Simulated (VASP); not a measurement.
VASP runs on MnSb (space group P6_3/mmc) share one base input (LDA (Ceperley-Alder, Perdew-Zunger), plane waves, VASP's LDA PAW potentials (set 64)) and change the settings named in each case.

**INCAR**
```
SYSTEM = MnSb
PREC = Accurate; ENCUT = 300; LREAL = .False.
LASPH = .True.
EDIFF = 1E-6; NELM = 100; ALGO = Normal
LMAXMIX = 4
ISMEAR = 1; SIGMA = 0.136
MAGMOM = 4.0 4.0 4.0 4.0 0.0 0.0 0.0 0.0
ISPIN = 2
ISIF = 2
LWAVE = .False.; LCHARG = .False.; LORBIT = 11
```

File KPOINTS:
```
Automatic mesh
0
Gamma
5 5 2
0 0 0
```

POSCAR:
```
MnSb
1
    3.7932910000     0.0000000000     0.0000000000
   -1.8966450000     3.2850860000     0.0000000000
    0.0000000000     0.0000000000    12.7971440000
Mn Sb
4 4
Direct
  0.3333330000   0.6666670000   0.1250000000
  0.6666670000   0.3333330000   0.6250000000
  0.6666670000   0.3333330000   0.8750000000
  0.3333330000   0.6666670000   0.3750000000
  0.0000000000   0.0000000000   0.0000000000
  0.0000000000   0.0000000000   0.5000000000
  0.3333330000   0.6666670000   0.7500000000
  0.6666670000   0.3333330000   0.2500000000
```

POTCAR, in this order: Mn_pv Sb (LDA.64 set). Program: vasp_std.

| change | E(σ→0) (eV/atom) | pressure (GPa) | largest force (eV/Å) | moment (μB) | −TS (eV) |
|---|---|---|---|---|---|
| base run | -7.1210 | -5.69 | 0.278 | 12.77 | -0.0141 |
| KPOINTS 2×2×1 Γ-centred mesh | -7.1018 | -7.83 | 0.500 | 12.01 | -0.0236 |
| KPOINTS 2×2×1 Γ-centred mesh shifted by (0.5, 0.5, 0.5) | -7.1370 | -6.70 | 0.086 | 12.22 | 0.0020 |
| KPOINTS 3×3×1 Γ-centred mesh | -7.1036 | -8.97 | 0.411 | 11.21 | 0.0086 |
| KPOINTS 3×3×1 Γ-centred mesh shifted by (0.5, 0.5, 0.5) | -7.1204 | -6.65 | 0.283 | 12.38 | -0.0152 |
| KPOINTS 4×4×1 Γ-centred mesh | -7.1210 | -6.19 | 0.137 | 12.28 | 0.0001 |
| KPOINTS 4×4×1 Γ-centred mesh shifted by (0.5, 0.5, 0.5) | -7.1324 | -6.36 | 0.281 | 12.44 | 0.0200 |
| KPOINTS 5×5×2 Γ-centred mesh shifted by (0.5, 0.5, 0.5) | -7.1214 | -5.24 | 0.214 | 12.91 | -0.0013 |
| KPOINTS 5×5×2 Γ-centred mesh shifted by (0, 0, 0.5) | -7.1160 | ? | ? | ? | ? |

Problem. Complete the blanks.

Solution. 
- KPOINTS 5×5×2 Γ-centred mesh shifted by (0, 0, 0.5), pressure (GPa): -5.08
- KPOINTS 5×5×2 Γ-centred mesh shifted by (0, 0, 0.5), largest force (eV/Å): 0.261
- KPOINTS 5×5×2 Γ-centred mesh shifted by (0, 0, 0.5), moment (μB): 13.02
- KPOINTS 5×5×2 Γ-centred mesh shifted by (0, 0, 0.5), −TS (eV): -0.0023

Energies of different potentials or functionals have different zeros.  The moments were started parallel, and other spin orders were not tried in this run. Unless said otherwise, spin-orbit coupling is left out, though it shifts the bands of the heavy elements here. At 300 eV the pressure can carry a Pulay error.

Left out are runs that ran out of time, are held back, or changed the cell or the kind of run, fixed moments of cells without a moment, rows past the twelfth, gaps on odd meshes, pressures of charged cells and columns that move by less than the noise.

The structure was generated: MnSb was put into an ordered model structure, which need not be its known phase. The cell was not relaxed at this level, forces remain on its atoms, its lattice was scaled by up to 2.5 %.
